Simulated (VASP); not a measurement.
OSZICAR of a VASP run on AsSi₆₃:

### OSZICAR
```
       N       E                     dE             d eps       ncg     rms          rms(c)
DAV:   1     0.114086638359E+04    0.11409E+04   -0.95197E+04   640   0.113E+03
DAV:   2    -0.209161232345E+03   -0.13500E+04   -0.12801E+04   856   0.203E+02
DAV:   3    -0.352227035052E+03   -0.14307E+03   -0.13691E+03   792   0.598E+01
DAV:   4    -0.356434996272E+03   -0.42080E+01   -0.41883E+01   760   0.125E+01
DAV:   5    -0.356535071482E+03   -0.10008E+00   -0.99766E-01   752   0.208E+00    0.272E+01
RMM:   6    -0.352793783007E+03    0.37413E+01   -0.22449E+00   640   0.231E+00    0.165E+01
RMM:   7    -0.350958213126E+03    0.18356E+01   -0.70241E+00   660   0.410E+00    0.114E+00
RMM:   8    -0.350981253423E+03   -0.23040E-01   -0.58323E-01   646   0.155E+00    0.674E-01
RMM:   9    -0.351001580862E+03   -0.20327E-01   -0.14260E-01   640   0.742E-01    0.507E-01
RMM:  10    -0.351005263305E+03   -0.36824E-02   -0.25815E-02   644   0.333E-01    0.373E-01
RMM:  11    -0.351008853781E+03   -0.35905E-02   -0.15149E-02   652   0.230E-01    0.159E-01
RMM:  12    -0.351009299231E+03   -0.44545E-03   -0.58227E-03   641   0.134E-01    0.732E-02
RMM:  13    -0.351009155908E+03    0.14332E-03   -0.10277E-03   643   0.692E-02    0.971E-02
RMM:  14    -0.351009142851E+03    0.13057E-04   -0.56430E-04   643   0.422E-02    0.485E-02
RMM:  15    -0.351009159562E+03   -0.16711E-04   -0.12310E-04   640   0.245E-02    0.321E-02
RMM:  16    -0.351009164809E+03   -0.52468E-05   -0.49905E-05   524   0.135E-02
   1 F= -.35100916E+03 E0= -.35099058E+03  d E =-.351009E+03  mag=     1.0000
       N       E                     dE             d eps       ncg     rms          rms(c)
DAV:   1    -0.351219492315E+03   -0.21033E+00   -0.52837E+00   696   0.402E+00    0.964E-01
RMM:   2    -0.351255620915E+03   -0.36129E-01   -0.43667E-01   640   0.117E+00    0.429E-01
RMM:   3    -0.351261969193E+03   -0.63483E-02   -0.77828E-02   657   0.537E-01    0.297E-01
RMM:   4    -0.351262173647E+03   -0.20445E-03   -0.10215E-02   659   0.226E-01    0.136E-01
RMM:   5    -0.351262380251E+03   -0.20660E-03   -0.25860E-03   653   0.111E-01    0.368E-02
RMM:   6    -0.351262428886E+03   -0.48635E-04   -0.75003E-04   703   0.566E-02    0.303E-02
RMM:   7    -0.351262437636E+03   -0.87503E-05   -0.19365E-04   592   0.249E-02    0.138E-02
RMM:   8    -0.351262438314E+03   -0.67753E-06   -0.35692E-05   447   0.124E-02
   2 F= -.35126244E+03 E0= -.35124384E+03  d E =-.253274E+00  mag=     1.0000
       N       E                     dE             d eps       ncg     rms          rms(c)
DAV:   1    -0.351268171497E+03   -0.57339E-02   -0.22843E-01   704   0.833E-01    0.197E-01
RMM:   2    -0.351269616657E+03   -0.14452E-02   -0.17910E-02   640   0.241E-01    0.869E-02
RMM:   3    -0.351269897527E+03   -0.28087E-03   -0.32895E-03   655   0.112E-01    0.487E-02
RMM:   4    -0.351269919398E+03   -0.21871E-04   -0.51737E-04   657   0.487E-02    0.241E-02
RMM:   5    -0.351269928216E+03   -0.88181E-05   -0.96380E-05   567   0.222E-02
   3 F= -.35126993E+03 E0= -.35125132E+03  d E =-.260763E+00  mag=     1.0000
       N       E                     dE             d eps       ncg     rms          rms(c)
DAV:   1    -0.351292493930E+03   -0.22575E-01   -0.51711E-01   672   0.132E+00    0.332E-01
RMM:   2    -0.351295432894E+03   -0.29390E-02   -0.34571E-02   640   0.387E-01    0.140E-01
RMM:   3    -0.351295848910E+03   -0.41602E-03   -0.58369E-03   646   0.175E-01    0.683E-02
RMM:   4    -0.351295911183E+03   -0.62273E-04   -0.10502E-03   675   0.766E-02    0.348E-02
RMM:   5    -0.351295924356E+03   -0.13173E-04   -0.17188E-04   654   0.318E-02    0.135E-02
RMM:   6    -0.351295928367E+03   -0.40114E-05   -0.39642E-05   463   0.144E-02
   4 F= -.35129593E+03 E0= -.35127735E+03  d E =-.260002E-01  mag=     1.0000
       N       E                     dE             d eps       ncg     rms          rms(c)
DAV:   1    -0.351298191061E+03   -0.22667E-02   -0.14038E-01   704   0.689E-01    0.173E-01
RMM:   2    -0.351298989230E+03   -0.79817E-03   -0.93800E-03   640   0.202E-01    0.726E-02
RMM:   3    -0.351299104929E+03   -0.11570E-03   -0.15974E-03   646   0.915E-02    0.353E-02
RMM:   4    -0.351299122765E+03   -0.17836E-04   -0.28947E-04   673   0.401E-02    0.176E-02
RMM:   5    -0.351299126393E+03   -0.36282E-05   -0.46296E-05   481   0.166E-02
   5 F= -.35129913E+03 E0= -.35128057E+03  d E =-.291982E-01  mag=     1.0000
       N       E                     dE             d eps       ncg     rms          rms(c)
DAV:   1    -0.351304023644E+03   -0.49009E-02   -0.12756E-01   680   0.685E-01    0.187E-01
RMM:   2    -0.351304698254E+03   -0.67461E-03   -0.75949E-03   640   0.194E-01    0.742E-02
RMM:   3    -0.351304801593E+03   -0.10334E-03   -0.13079E-03   646   0.885E-02    0.354E-02
RMM:   4    -0.351304815143E+03   -0.13551E-04   -0.22712E-04   664   0.393E-02    0.169E-02
RMM:   5    -0.351304819105E+03   -0.39613E-05   -0.48645E-05   528   0.179E-02
   6 F= -.35130482E+03 E0= -.35128637E+03  d E =-.569271E-02  mag=     1.0000
       N       E                     dE             d eps       ncg     rms          rms(c)
DAV:   1    -0.351305392423E+03   -0.57728E-03   -0.28286E-02   720   0.322E-01    0.880E-02
RMM:   2    -0.351305545369E+03   -0.15295E-03   -0.17022E-03   640   0.923E-02    0.348E-02
RMM:   3    -0.351305570303E+03   -0.24934E-04   -0.30024E-04   648   0.424E-02    0.173E-02
RMM:   4    -0.351305573357E+03   -0.30538E-05   -0.50057E-05   552   0.188E-02
   7 F= -.35130557E+03 E0= -.35128717E+03  d E =-.644696E-02  mag=     1.0000
       N       E                     dE             d eps       ncg     rms          rms(c)
DAV:   1    -0.351306413881E+03   -0.84358E-03   -0.26799E-02   672   0.311E-01    0.862E-02
RMM:   2    -0.351306563269E+03   -0.14939E-03   -0.16886E-03   640   0.872E-02    0.336E-02
RMM:   3    -0.351306580673E+03   -0.17404E-04   -0.30643E-04   648   0.401E-02    0.153E-02
RMM:   4    -0.351306583438E+03   -0.27651E-05   -0.49894E-05   541   0.179E-02
   8 F= -.35130658E+03 E0= -.35128837E+03  d E =-.101008E-02  mag=     1.0000
```

### Question
Which electronic solver shows in the log?

### Answer
It is blocked Davidson (ALGO = Normal, or the opening steps of other solvers) and then RMM-DIIS (ALGO = Fast or VeryFast). The INCAR had ALGO = Fast.

### Question
How was spin treated?

### Answer
Collinear spin (ISPIN = 2): the summary line carries one mag value, 1.00 μB in the cell.

### Question
Can the final energy be trusted as converged?

### Answer
The run converged. It stopped with EDIFF = 1E-5, NELM = 100, NSW = 60 and EDIFFG = -0.03 after 8 ionic steps (PBE GGA, plane waves, VASP's PBE PAW potentials (set 64)). The cell is charged, with a uniform compensating background. The supercell is sampled at Γ alone, which is coarse: total energies, pressure and levels can be off, energies of defects by several tenths of an eV.

The cell is a supercell with a defect, built from Si (diamond): As_Si, charge +2. Arsenic is a single donor: the second electron is taken from the valence band, and the unpaired spin is spread over all atoms (under 0.01 μB on each), so this is not a localised +2 state of the defect. The total moment is imposed (NUPDOWN), so this need not be the lowest spin state.
